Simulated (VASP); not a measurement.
Level of theory: PBE GGA, VASP's PBE PAW potentials (set 64) (plane waves; VASP).

VASP input:

### KPOINTS
```
K-points
0
Gamma
 9 9 9
```

POSCAR:
```
NiPt3
1
    3.8725442754     0.0000000000     0.0000000000
   -0.0000000000     3.8725442754     0.0000000000
   -0.0000000000    -0.0000000000     3.8725442754
Ni Pt
1 3
Direct
  0.0000000000   0.0000000000   0.0000000000
  0.0000000000   0.5000000000   0.5000000000
  0.5000000000   0.0000000000   0.5000000000
  0.5000000000   0.5000000000   0.0000000000
```

**INCAR**
```
# general
SYSTEM     = NiPt3
PREC       = Accurate
ENCUT      = 400
LREAL      = .False.   # projection in real space or not
LASPH      = .True.   # aspherical one-centre terms

# electronic loop
EDIFF      = 1E-7
NELM       = 100   # most electronic steps
ALGO       = Normal   # blocked Davidson
LMAXMIX    = 6   # l cut-off of mixed one-centre charges

# smearing
ISMEAR     = -5

# functional
GGA        = PE   # PBE
GGA_COMPAT = .False.

# spin
ISPIN      = 2   # spin-polarised

# output
LWAVE      = .False.
LCHARG     = .True.
LORBIT     = 10
```

POTCAR, in this order: Ni Pt (PBE.64 set). Program: vasp_std. The INCAR's line for the spin-polarised start is left out here.

Output

File OSZICAR:
```
       N       E                     dE             d eps       ncg     rms          rms(c)
DAV:   1     0.255104617808E+03    0.25510E+03   -0.16456E+04  3376   0.146E+03
DAV:   2    -0.143818758631E+02   -0.26949E+03   -0.26108E+03  4040   0.345E+02
DAV:   3    -0.258449657469E+02   -0.11463E+02   -0.11148E+02  3752   0.775E+01
DAV:   4    -0.260925668070E+02   -0.24760E+00   -0.24773E+00  3792   0.115E+01
DAV:   5    -0.260995544316E+02   -0.69876E-02   -0.70160E-02  3832   0.191E+00    0.236E+01
DAV:   6    -0.294507280959E+02   -0.33512E+01   -0.51957E+01  4200   0.114E+02    0.255E+01
DAV:   7    -0.240466285777E+02    0.54041E+01   -0.13644E+01  4320   0.115E+02    0.103E+01
DAV:   8    -0.240871455121E+02   -0.40517E-01   -0.13741E+00  3600   0.924E+00    0.512E+00
DAV:   9    -0.241912177883E+02   -0.10407E+00   -0.16947E+00  4560   0.183E+01    0.640E+00
DAV:  10    -0.240479796186E+02    0.14324E+00   -0.28373E-01  4728   0.125E+01    0.200E+00
DAV:  11    -0.240408370359E+02    0.71426E-02   -0.24706E-02  4896   0.231E+00    0.912E-01
DAV:  12    -0.240409245585E+02   -0.87523E-04   -0.40891E-03  5056   0.872E-01    0.364E-01
DAV:  13    -0.240409636223E+02   -0.39064E-04   -0.39320E-04  4680   0.312E-01    0.262E-01
DAV:  14    -0.240410282410E+02   -0.64619E-04   -0.48555E-04  4736   0.397E-01    0.714E-02
DAV:  15    -0.240409724307E+02    0.55810E-04   -0.47115E-05  3944   0.676E-02    0.615E-02
DAV:  16    -0.240410471421E+02   -0.74711E-04   -0.58926E-05  4752   0.978E-02    0.101E-02
DAV:  17    -0.240410453649E+02    0.17772E-05   -0.19389E-06  4056   0.214E-02    0.227E-03
DAV:  18    -0.240410509947E+02   -0.56298E-05   -0.85025E-08  1776   0.358E-03    0.144E-03
DAV:  19    -0.240410493794E+02    0.16153E-05   -0.24838E-08  1720   0.217E-03    0.991E-04
DAV:  20    -0.240410475378E+02    0.18416E-05   -0.15821E-08  1728   0.149E-03    0.174E-04
DAV:  21    -0.240410472727E+02    0.26512E-06   -0.30979E-09  1712   0.759E-04    0.776E-05
DAV:  22    -0.240410470808E+02    0.19182E-06   -0.10807E-09  1728   0.420E-04    0.851E-05
DAV:  23    -0.240410473818E+02   -0.30101E-06   -0.82824E-10  1720   0.478E-04    0.136E-04
DAV:  24    -0.240410472219E+02    0.15994E-06   -0.31872E-10  1728   0.321E-04    0.106E-05
DAV:  25    -0.240410472019E+02    0.20017E-07   -0.17370E-10  1712   0.892E-05
   1 F= -.24041047E+02 E0= -.24041047E+02  d E =0.000000E+00  mag=     1.1526
```

**OUTCAR**
```
------------------------ aborting loop because EDIFF is reached ----------------------------------------
  FORCE on cell =-STRESS in cart. coord.  units (eV):
  Direction    XX          YY          ZZ          XY          YZ          ZX
  --------------------------------------------------------------------------------------
  Total        0.0945595      0.0945595      0.0945595     -0.0000000      0.0000000     -0.0000000
  in kB        2.6087147      2.6087147      2.6087147     -0.0000000      0.0000000     -0.0000000
  external PRESSURE =       2.6087147 kB  Pullay stress =       0.0000000 kB
  volume of cell :       58.07
      direct lattice vectors                 reciprocal lattice vectors
     3.872544275  0.000000000  0.000000000     0.258228164  0.000000000  0.000000000
     0.000000000  3.872544275  0.000000000     0.000000000  0.258228164  0.000000000
     0.000000000  0.000000000  3.872544275     0.000000000  0.000000000  0.258228164
 POSITION                                       TOTAL-FORCE (eV/Angst)
 -----------------------------------------------------------------------------------
      0.00000      0.00000      0.00000         0.000000      0.000000      0.000000
      0.00000      1.93627      1.93627         0.000000      0.000000      0.000000
      1.93627      0.00000      1.93627         0.000000      0.000000      0.000000
      1.93627      1.93627      0.00000         0.000000      0.000000      0.000000
 -----------------------------------------------------------------------------------
    total drift:                                0.000000      0.000000      0.000000
  FREE ENERGIE OF THE ION-ELECTRON SYSTEM (eV)
  ---------------------------------------------------
  free  energy   TOTEN  =       -24.0410472019 eV

  energy  without entropy=      -24.0410472019  energy(sigma->0) =      -24.04104720

 total charge

# of ion       s       p       d       tot
------------------------------------------
    1        0.387   0.400   8.304   9.091
    2        0.662   0.607   8.023   9.292
    3        0.662   0.607   8.023   9.292
    4        0.662   0.607   8.023   9.292
--------------------------------------------------
tot          2.374   2.222  32.372  36.967

 magnetization (x)

# of ion       s       p       d       tot
------------------------------------------
    1       -0.001  -0.002   0.691   0.688
    2       -0.001  -0.011   0.170   0.159
    3       -0.001  -0.011   0.170   0.159
    4       -0.001  -0.011   0.170   0.159
--------------------------------------------------
tot         -0.004  -0.033   1.202   1.165
```
(Selected blocks of OUTCAR.)

The run has a spin-polarised start.

The structure comes from a computed database's NiPt3 entry (Pm-3m); how it stands against other phases isn't given here. It was relaxed first.
